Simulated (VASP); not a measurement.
Data:

```
CELL_PARAMETERS angstrom
     10.93707     0.00000     0.00000
      0.00000    10.93707     0.00000
      0.00000     0.00000    10.93707
ATOMIC_POSITIONS crystal
  Si 0.50000 0.00000 0.00000
  Si 0.62500 0.12500 0.12500
  Si 0.75000 0.25000 0.00000
  Si 0.87500 0.37500 0.12500
  Si 0.75000 0.00000 0.25000
  Si 0.87500 0.12500 0.37500
  Si 0.00000 0.00000 0.00000
  Si 0.12500 0.12500 0.12500
  Si 0.25000 0.25000 0.00000
  Si 0.37751 0.37545 0.12185
  Si 0.50000 0.50000 0.00000
  Si 0.62500 0.62500 0.12500
  Si 0.75000 0.75000 0.00000
  Si 0.87500 0.87500 0.12500
  Si 0.25000 0.00000 0.25000
  Si 0.37813 0.12597 0.37459
  Si 0.50186 0.25453 0.25126
  Si 0.62057 0.37168 0.37634
  Si 0.75000 0.50000 0.25000
  Si 0.87500 0.62500 0.37500
  Si 0.50000 0.00000 0.50000
  Si 0.62500 0.12500 0.62500
  Si 0.75000 0.25000 0.50000
  Si 0.87500 0.37500 0.62500
  Si 0.75000 0.00000 0.75000
  Si 0.87500 0.12500 0.87500
  Si 0.00000 0.50000 0.00000
  Si 0.12500 0.62500 0.12500
  Si 0.25000 0.75000 0.00000
  Si 0.37500 0.87500 0.12500
  Si 0.00000 0.25000 0.25000
  Si 0.12562 0.37510 0.37506
  Si 0.24963 0.50040 0.25071
  Si 0.37072 0.62222 0.37282
  Si 0.50000 0.75000 0.25000
  Si 0.62500 0.87500 0.37500
  Si 0.00000 0.00000 0.50000
  Si 0.12500 0.12500 0.62500
  Si 0.24560 0.24642 0.49766
  Si 0.37826 0.37049 0.62154
  Si 0.49807 0.50037 0.49645
  Si 0.62500 0.62500 0.62500
  Si 0.75000 0.75000 0.50000
  Si 0.87500 0.87500 0.62500
  Si 0.25000 0.00000 0.75000
  Si 0.37500 0.12500 0.87500
  Si 0.50000 0.25000 0.75000
  Si 0.62500 0.37500 0.87500
  Si 0.75000 0.50000 0.75000
  Si 0.87500 0.62500 0.87500
  Si 0.00000 0.75000 0.25000
  Si 0.12500 0.87500 0.37500
  Si 0.00000 0.50000 0.50000
  Si 0.12500 0.62500 0.62500
  Si 0.25000 0.75000 0.50000
  Si 0.37500 0.87500 0.62500
  Si 0.00000 0.25000 0.75000
  Si 0.12500 0.37500 0.87500
  Si 0.25000 0.50000 0.75000
  Si 0.37500 0.62500 0.87500
  Si 0.50000 0.75000 0.75000
  Si 0.62500 0.87500 0.87500
  Si 0.00000 0.75000 0.75000
  Si 0.12500 0.87500 0.87500
  O  0.37300 0.37334 0.37745
```
Cell charge +2.

These are PBE GGA, VASP's PBE PAW potentials (set 64) (plane waves; VASP) values and carry that method's errors. Settings: PREC = Normal, LREAL = Auto, ISYM = 0, NELECT = 260.0, EDIFF = 1E-5, 400 eV cut-off, 1×1×1 Γ-centred mesh, Gaussian smearing of 0.050 eV, potentials Si O.

The cell is charged, with a uniform compensating background. The supercell is sampled at Γ alone, which is coarse: total energies, pressure and levels can be off, energies of defects by several tenths of an eV.

Task: The ions are relaxed. Which structure does the run end with?

Result: 
```
CELL_PARAMETERS angstrom
     10.93707     0.00000     0.00000
      0.00000    10.93707     0.00000
      0.00000     0.00000    10.93707
ATOMIC_POSITIONS crystal
  Si 0.50056 0.99736 0.99658
  Si 0.62940 0.12042 0.12037
  Si 0.75246 0.24918 0.99669
  Si 0.87056 0.37548 0.12338
  Si 0.75268 0.99717 0.24925
  Si 0.87060 0.12363 0.37579
  Si 0.00150 0.99753 0.99779
  Si 0.12338 0.12441 0.12467
  Si 0.24919 0.24900 0.00097
  Si 0.37734 0.37246 0.12429
  Si 0.50068 0.50056 0.00092
  Si 0.62540 0.62634 0.12467
  Si 0.75225 0.74826 0.99794
  Si 0.87667 0.87306 0.12407
  Si 0.24913 0.00096 0.24953
  Si 0.37701 0.12487 0.37269
  Si 0.50616 0.24373 0.24364
  Si 0.62490 0.37277 0.37283
  Si 0.74869 0.50047 0.24955
  Si 0.87256 0.62547 0.37522
  Si 0.50044 0.00125 0.50070
  Si 0.62553 0.12421 0.62670
  Si 0.74841 0.24932 0.50071
  Si 0.87298 0.37461 0.62537
  Si 0.75221 0.99759 0.74901
  Si 0.87701 0.12390 0.87312
  Si 0.00144 0.49734 0.00242
  Si 0.12612 0.62371 0.12867
  Si 0.25238 0.74847 0.00230
  Si 0.37428 0.87924 0.12334
  Si 0.98956 0.24407 0.24404
  Si 0.10350 0.36960 0.36892
  Si 0.26864 0.48127 0.27433
  Si 0.38015 0.64638 0.36898
  Si 0.50570 0.76023 0.24402
  Si 0.62630 0.87913 0.37573
  Si 0.00083 0.00230 0.49819
  Si 0.12672 0.12865 0.62316
  Si 0.26822 0.27522 0.48078
  Si 0.38003 0.36955 0.64561
  Si 0.47455 0.48166 0.48084
  Si 0.62104 0.62278 0.62297
  Si 0.74742 0.74886 0.49814
  Si 0.87663 0.87309 0.62606
  Si 0.25213 0.00195 0.74837
  Si 0.37412 0.12368 0.87832
  Si 0.50542 0.24442 0.75922
  Si 0.62614 0.37565 0.87839
  Si 0.74784 0.49775 0.74850
  Si 0.87688 0.62512 0.87348
  Si 0.00187 0.74770 0.25134
  Si 0.12415 0.87699 0.37519
  Si 0.99629 0.49969 0.49965
  Si 0.12929 0.62053 0.62074
  Si 0.25005 0.75345 0.49970
  Si 0.37526 0.87666 0.62539
  Si 0.00234 0.25080 0.74742
  Si 0.12453 0.37447 0.87692
  Si 0.25027 0.49951 0.75366
  Si 0.37528 0.62528 0.87693
  Si 0.49911 0.74725 0.74743
  Si 0.62593 0.87283 0.87325
  Si 0.00434 0.74547 0.74607
  Si 0.12477 0.87307 0.87334
  O  0.34177 0.40815 0.40746
```
Cell charge +2.

Task: How much energy does the relaxation gain?

Result: The energy (σ→0) changes by -25.7 meV/atom, in 49 ionic steps.

The cell is a supercell with a defect, built from Si (diamond): O_i, charge +2. The oxygen starts near the tetrahedral interstitial site, and the relaxation finds only a nearby local minimum. The bond-centred site, where neutral interstitial oxygen sits in silicon, was not tried. The run is not spin-polarised, so no state with unpaired spins was tried.
